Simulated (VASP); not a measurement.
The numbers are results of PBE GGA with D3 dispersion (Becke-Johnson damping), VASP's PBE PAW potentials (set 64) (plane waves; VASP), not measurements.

VASP ran on this input.

File POSCAR:
```
Ge(100) with 4 H
1
    8.1458700000     0.0000000000     0.0000000000
    0.0000000000     8.1458700000     0.0000000000
    0.0000000000     0.0000000000    27.5352000000
Ge H
32 12
Direct
  0.0000000000   0.0000000000   0.3085024200
  0.2500000000   0.0000000000   0.3592905618
  0.2500000000   0.2435874676   0.4135085602
  0.0000000000   0.2427448451   0.4651477211
  0.0000000000   0.0000000000   0.5206779491
  0.2500000000   0.0000000000   0.5736176276
  0.2500000000   0.2648220484   0.6206397936
  0.0000000000   0.3446398057   0.6665500126
  0.0000000000   0.5000000000   0.3135346156
  0.2500000000   0.5000000000   0.3643007007
  0.2500000000   0.7564125324   0.4135085602
  0.0000000000   0.7572551549   0.4651477211
  0.0000000000   0.5000000000   0.5129550056
  0.2500000000   0.5000000000   0.5631789295
  0.2500000000   0.7351779516   0.6206397936
  0.0000000000   0.6553601943   0.6665500126
  0.5000000000   0.0000000000   0.3085024200
  0.7500000000   0.0000000000   0.3592905618
  0.7500000000   0.2435874676   0.4135085602
  0.5000000000   0.2427448451   0.4651477211
  0.5000000000   0.0000000000   0.5206779491
  0.7500000000   0.0000000000   0.5736176276
  0.7500000000   0.2648220484   0.6206397936
  0.5000000000   0.3446398057   0.6665500126
  0.5000000000   0.5000000000   0.3135346156
  0.7500000000   0.5000000000   0.3643007007
  0.7500000000   0.7564125324   0.4135085602
  0.5000000000   0.7572551549   0.4651477211
  0.5000000000   0.5000000000   0.5129550056
  0.7500000000   0.5000000000   0.5631789295
  0.7500000000   0.7351779516   0.6206397936
  0.5000000000   0.6553601943   0.6665500126
  0.0000000000   0.1514213722   0.2742413946
  0.0000000000   0.8485786278   0.2742413946
  0.0000000000   0.6512523904   0.2793696269
  0.0000000000   0.3487476096   0.2793696269
  0.5000000000   0.1514213722   0.2742413946
  0.5000000000   0.8485786278   0.2742413946
  0.5000000000   0.6512523904   0.2793696269
  0.5000000000   0.3487476096   0.2793696269
  0.0000000000   0.2791366177   0.7200499861
  0.0000000000   0.7208633823   0.7200499861
  0.5000000000   0.2791366177   0.7200499861
  0.5000000000   0.7208633823   0.7200499861
```

INCAR:
```
# general
SYSTEM  = Ge(100) with 4 H
PREC    = Normal
ENCUT   = 450   # plane-wave cut-off (eV)
LREAL   = Auto   # projection in real space or not
LASPH   = .True.   # aspherical one-centre terms
SYMPREC = 1E-4

# electronic loop
EDIFF   = 1E-6
NELM    = 100
NELMIN  = 4
ALGO    = Normal   # blocked Davidson
LMAXMIX = 4   # l cut-off of mixed one-centre charges

# smearing
ISMEAR  = 0   # Gaussian
SIGMA   = 0.05

# functional
GGA     = PE   # PBE
IVDW    = 12

# output
LWAVE   = .False.
LCHARG  = .False.
LORBIT  = 11
LVHAR   = .True.

# other
LDIPOL  = .True.
IDIPOL  = 3
DIPOL   = 0.5 0.5 0.5
```

**KPOINTS**
```
Automatic
0
gamma
4 4 1
```

POTCAR, in this order: Ge H (PBE.64 set). Program: vasp_std. Read from the step before: WAVECAR.

The resulting files:

OUTCAR:
```
 ion  position               nearest neighbor table
   1  0.000  0.000  0.309-  33 1.55  34 1.55   2 2.47  18 2.47
   2  0.250  0.000  0.359-   1 2.47  17 2.47  11 2.48   3 2.48
   3  0.250  0.244  0.414-   2 2.48   4 2.48  20 2.48  10 2.49
   4  0.000  0.243  0.465-  13 2.47   3 2.48  19 2.48   5 2.50
   5  0.000  0.000  0.521-   4 2.50  12 2.50   6 2.50  22 2.50
   6  0.250  0.000  0.574-   5 2.50  21 2.50  15 2.52   7 2.52
   7  0.250  0.265  0.621-   8 2.48  24 2.48  14 2.48   6 2.52
   8  0.000  0.345  0.667-  41 1.57  23 2.48   7 2.48  16 2.53
   9  0.000  0.500  0.314-  35 1.55  36 1.55  10 2.47  26 2.47
  10  0.250  0.500  0.364-   9 2.47  25 2.47  11 2.49   3 2.49
  11  0.250  0.756  0.414-   2 2.48  12 2.48  28 2.48  10 2.49
  12  0.000  0.757  0.465-  13 2.47  11 2.48  27 2.48   5 2.50
  13  0.000  0.500  0.513-  14 2.46  30 2.46   4 2.47  12 2.47
  14  0.250  0.500  0.563-  13 2.46  29 2.46  15 2.48   7 2.48
  15  0.250  0.735  0.621-  16 2.48  32 2.48  14 2.48   6 2.52
  16  0.000  0.655  0.667-  42 1.57  31 2.48  15 2.48   8 2.53
  17  0.500  0.000  0.309-  37 1.55  38 1.55   2 2.47  18 2.47
  18  0.750  0.000  0.359-   1 2.47  17 2.47  19 2.48  27 2.48
  19  0.750  0.244  0.414-  18 2.48   4 2.48  20 2.48  26 2.49
  20  0.500  0.243  0.465-  29 2.47  19 2.48   3 2.48  21 2.50
  21  0.500  0.000  0.521-  20 2.50  28 2.50  22 2.50   6 2.50
  22  0.750  0.000  0.574-   5 2.50  21 2.50  23 2.52  31 2.52
  23  0.750  0.265  0.621-   8 2.48  24 2.48  30 2.48  22 2.52
  24  0.500  0.345  0.667-  43 1.57  23 2.48   7 2.48  32 2.53
  25  0.500  0.500  0.314-  39 1.55  40 1.55  10 2.47  26 2.47
  26  0.750  0.500  0.364-   9 2.47  25 2.47  19 2.49  27 2.49
  27  0.750  0.756  0.414-  18 2.48  12 2.48  28 2.48  26 2.49
  28  0.500  0.757  0.465-  29 2.47  27 2.48  11 2.48  21 2.50
  29  0.500  0.500  0.513-  14 2.46  30 2.46  28 2.47  20 2.47
  30  0.750  0.500  0.563-  13 2.46  29 2.46  23 2.48  31 2.48
  31  0.750  0.735  0.621-  16 2.48  32 2.48  30 2.48  22 2.52
  32  0.500  0.655  0.667-  44 1.57  31 2.48  15 2.48  24 2.53
  33  0.000  0.151  0.274-   1 1.55
  34  0.000  0.849  0.274-   1 1.55
  35  0.000  0.651  0.279-   9 1.55
  36  0.000  0.349  0.279-   9 1.55
  37  0.500  0.151  0.274-  17 1.55
  38  0.500  0.849  0.274-  17 1.55
  39  0.500  0.651  0.279-  25 1.55
  40  0.500  0.349  0.279-  25 1.55
  41  0.000  0.279  0.720-   8 1.57
  42  0.000  0.721  0.720-  16 1.57
  43  0.500  0.279  0.720-  24 1.57
  44  0.500  0.721  0.720-  32 1.57
  LATTYP: Found a simple tetragonal cell.
 ALAT       =     8.1458700000
 C/A-ratio  =     3.3802650914
 Subroutine PRICEL returns following result:
  LATTYP: Found a simple orthorhombic cell.
 ALAT       =     4.0729350000
 B/A-ratio  =     2.0000000000
 C/A-ratio  =     6.7605301828
 Subroutine GETGRP returns: Found  4 space group operations
The static configuration has the point symmetry C_2v.
The dynamic configuration has the point symmetry C_2v.
 Subroutine INISYM returns: Found  4 space group operations
 Subroutine IBZKPT returns following result:
 Found      9 irreducible k-points:

 Following reciprocal coordinates:
            Coordinates               Weight
  0.000000  0.000000  0.000000      1.000000
  0.250000  0.000000  0.000000      2.000000
  0.000000  0.250000  0.000000      2.000000
  0.500000  0.000000  0.000000      1.000000
  0.000000  0.500000  0.000000      1.000000
  0.250000  0.250000  0.000000      4.000000
  0.500000  0.250000  0.000000      2.000000
 -0.250000  0.500000  0.000000      2.000000
  0.500000  0.500000  0.000000      1.000000
   k-points           NKPTS =      9   k-points in BZ     NKDIM =      9   number of bands    NBANDS=     93
   number of dos      NEDOS =    301   number of ions     NIONS =     44
   total plane-waves  NPLWV = 254016
   dimension x,y,z NGX =    42 NGY =   42 NGZ =  144
...
```

OSZICAR:
```
       N       E                     dE             d eps       ncg     rms          rms(c)
DAV:   1    -0.180190001895E+03   -0.18019E+03   -0.14984E-06  1446   0.389E-03    0.927E-04
DAV:   2    -0.180190001724E+03    0.17085E-06   -0.33401E-07  1167   0.241E-03    0.436E-04
DAV:   3    -0.180190001666E+03    0.57971E-07   -0.20041E-07   930   0.133E-03    0.202E-04
DAV:   4    -0.180190001674E+03   -0.80954E-08   -0.10372E-07   877   0.720E-04
   1 F= -.18806822E+03 E0= -.18806822E+03  d E =-.165295E-10
```

**OUTCAR**
```
------------------------ aborting loop because EDIFF is reached ----------------------------------------
 Edisp (eV)   -7.87822
  FORCE on cell =-STRESS in cart. coord.  units (eV):
  Direction    XX          YY          ZZ          XY          YZ          ZX
  --------------------------------------------------------------------------------------
  Total      -4.03827    -1.12685    -1.32822     0.00000     0.00000     0.00000
  in kB      -3.54114    -0.98813    -1.16471     0.00000     0.00000     0.00000
  external pressure =       -1.90 kB  Pullay stress =        0.00 kB
  volume of cell :     1827.10
      direct lattice vectors                 reciprocal lattice vectors
     8.145870000  0.000000000  0.000000000     0.122761596  0.000000000  0.000000000
     0.000000000  8.145870000  0.000000000     0.000000000  0.122761596  0.000000000
     0.000000000  0.000000000 27.535200000     0.000000000  0.000000000  0.036317150
 POSITION                                       TOTAL-FORCE (eV/Angst)
 -----------------------------------------------------------------------------------
      0.00000      0.00000      8.49468         0.000000      0.000000      0.003099
      2.03647      0.00000      9.89314         0.000000      0.000000     -0.008855
      2.03647      1.98423     11.38604         0.000000     -0.009772     -0.000144
      0.00000      1.97737     12.80794        -0.000000      0.006523      0.019049
      0.00000      0.00000     14.33697         0.000000      0.000000      0.010927
      2.03647      0.00000     15.79468         0.000000      0.000000      0.016653
      2.03647      2.15721     17.08944        -0.000000      0.013091     -0.018508
      0.00000      2.80739     18.35359         0.000000      0.001801     -0.001466
      0.00000      4.07294      8.63324         0.000000      0.000000     -0.023592
      2.03647      4.07294     10.03109         0.000000      0.000000     -0.000032
      2.03647      6.16164     11.38604        -0.000000      0.009772     -0.000144
      0.00000      6.16850     12.80794         0.000000     -0.006523      0.019049
      0.00000      4.07294     14.12432         0.000000      0.000000     -0.012472
      2.03647      4.07294     15.50724         0.000000      0.000000      0.028176
      2.03647      5.98866     17.08944         0.000000     -0.013091     -0.018508
      0.00000      5.33848     18.35359         0.000000     -0.001801     -0.001466
      4.07294      0.00000      8.49468        -0.000000      0.000000      0.003099
      6.10940      0.00000      9.89314         0.000000      0.000000     -0.008855
      6.10940      1.98423     11.38604        -0.000000     -0.009772     -0.000144
      4.07294      1.97737     12.80794         0.000000      0.006523      0.019049
      4.07294      0.00000     14.33697         0.000000      0.000000      0.010927
      6.10940      0.00000     15.79468         0.000000      0.000000      0.016653
      6.10940      2.15721     17.08944        -0.000000      0.013091     -0.018508
      4.07294      2.80739     18.35359         0.000000      0.001801     -0.001466
      4.07294      4.07294      8.63324         0.000000      0.000000     -0.023592
      6.10940      4.07294     10.03109         0.000000      0.000000     -0.000032
      6.10940      6.16164     11.38604        -0.000000      0.009772     -0.000144
      4.07294      6.16850     12.80794         0.000000     -0.006523      0.019049
      4.07294      4.07294     14.12432        -0.000000      0.000000     -0.012472
      6.10940      4.07294     15.50724         0.000000      0.000000      0.028176
      6.10940      5.98866     17.08944         0.000000     -0.013091     -0.018508
      4.07294      5.33848     18.35359         0.000000     -0.001801     -0.001466
      0.00000      1.23346      7.55129         0.000000     -0.021822      0.003029
      0.00000      6.91241      7.55129         0.000000      0.021822      0.003029
      0.00000      5.30502      7.69250         0.000000     -0.006462      0.006288
      0.00000      2.84085      7.69250         0.000000      0.006462      0.006288
      4.07294      1.23346      7.55129         0.000000     -0.021822      0.003029
      4.07294      6.91241      7.55129        -0.000000      0.021822      0.003029
      4.07294      5.30502      7.69250         0.000000     -0.006462      0.006288
      4.07294      2.84085      7.69250         0.000000      0.006462      0.006288
      0.00000      2.27381     19.82672         0.000000      0.003652     -0.015199
      0.00000      5.87206     19.82672         0.000000     -0.003652     -0.015199
      4.07294      2.27381     19.82672        -0.000000      0.003652     -0.015199
      4.07294      5.87206     19.82672         0.000000     -0.003652     -0.015199
 -----------------------------------------------------------------------------------
    total drift:                                0.000000     -0.000000     -0.184364
  FREE ENERGIE OF THE ION-ELECTRON SYSTEM (eV)
  ---------------------------------------------------
  free  energy   TOTEN  =      -188.0682170371 eV

  energy  without entropy=     -188.0682170371  energy(sigma->0) =     -188.06821704

 total charge

# of ion       s       p       d       tot
------------------------------------------
    1        1.103   1.365   0.081   2.549
    2        1.121   1.246   0.054   2.421
    3        1.128   1.222   0.056   2.407
    4        1.131   1.220   0.056   2.407
    5        1.134   1.200   0.053   2.387
    6        1.134   1.177   0.054   2.365
    7        1.127   1.220   0.054   2.401
    8        1.108   1.272   0.066   2.445
    9        1.102   1.373   0.081   2.556
   10        1.122   1.242   0.054   2.418
   11        1.128   1.222   0.056   2.407
   12        1.131   1.220   0.056   2.407
   13        1.128   1.241   0.059   2.429
   14        1.129   1.246   0.058   2.433
   15        1.127   1.220   0.054   2.401
   16        1.108   1.272   0.066   2.445
   17        1.103   1.365   0.081   2.549
   18        1.121   1.246   0.054   2.421
   19        1.128   1.222   0.056   2.407
   20        1.131   1.220   0.056   2.407
   21        1.134   1.200   0.053   2.387
   22        1.134   1.177   0.054   2.365
   23        1.127   1.220   0.054   2.401
   24        1.108   1.272   0.066   2.445
   25        1.102   1.373   0.081   2.556
   26        1.122   1.242   0.054   2.418
   27        1.128   1.222   0.056   2.407
   28        1.131   1.220   0.056   2.407
   29        1.128   1.241   0.059   2.429
   30        1.129   1.246   0.058   2.433
   31        1.127   1.220   0.054   2.401
   32        1.108   1.272   0.066   2.445
   33        0.537   0.014   0.000   0.551
   34        0.537   0.014   0.000   0.551
   35        0.538   0.014   0.000   0.551
   36        0.538   0.014   0.000   0.551
   37        0.537   0.014   0.000   0.551
   38        0.537   0.014   0.000   0.551
   39        0.538   0.014   0.000   0.551
...
```
(Selected blocks of OUTCAR.)

The cell is a thin slab with vacuum, built from Ge (diamond).
